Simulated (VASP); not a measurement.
Input:

```yaml
crystal:
  lattice:
    - [1.57737, -2.73208, 0.00000]
    - [1.57737, 2.73208, 0.00000]
    - [0.00000, 0.00000, 3.51197]
  atoms:
    - { symbol: Zr, position: [0.00000, 0.00000, 0.00000] }
    - { symbol: B, position: [0.33333, 0.66667, 0.50000] }
    - { symbol: B, position: [0.66667, 0.33333, 0.50000] }
```

Level of theory: PBEsol GGA, VASP's PBE PAW potentials (set 64) (plane waves; VASP). Run with 600 eV cut-off, 18×18×12 Γ-centred mesh, first-order Methfessel-Paxton smearing of 0.10 eV, potentials Zr_sv B.

Each row applies one change to this cell, which was relaxed at other settings and keeps the small stress of the first row; at a fixed cut-off the stress holds a Pulay part, so it need not integrate to ΔE exactly. Stress is in GPa, positive when the cell is compressed.

```csv
change,ΔE (meV/atom),σxx,σyy,σzz,"largest shear component, with its sign (GPa)",largest force (eV/Å)
none,0.0,0.16,0.16,-0.36,0.00,0.000
isotropic strain of +0.5 %,1.7,-3.59,-3.59,-3.79,0.00,0.000
isotropic strain of -0.5 %,1.9,4.14,4.14,3.31,0.00,0.000
isotropic strain of +1.0 %,6.7,-7.11,-7.11,-6.99,0.00,0.000
isotropic strain of -1.0 %,7.5,8.37,8.37,7.23,0.00,0.000
isotropic strain of +1.5 %,15.0,-10.41,-10.41,-9.98,0.00,0.000
isotropic strain of -1.5 %,16.9,12.87,12.87,11.42,0.00,0.000
isotropic strain of +2.0 %,26.5,-13.51,-13.51,-12.76,0.00,0.000
isotropic strain of -2.0 %,30.4,17.64,17.64,15.90,0.00,0.000
isotropic strain of +2.5 %,40.9,-16.42,-16.42,-15.35,0.00,0.000
isotropic strain of -2.5 %,48.2,22.70,22.70,20.67,0.00,0.000
isotropic strain of +3.0 %,58.1,-19.14,-19.14,-17.77,0.00,0.000
isotropic strain of -3.0 %,70.3,28.07,28.07,25.77,0.00,0.000
```

Failed runs are left out, and only isotropic strains are shown.

The compound is ZrB2 in the AlB2 type structure.
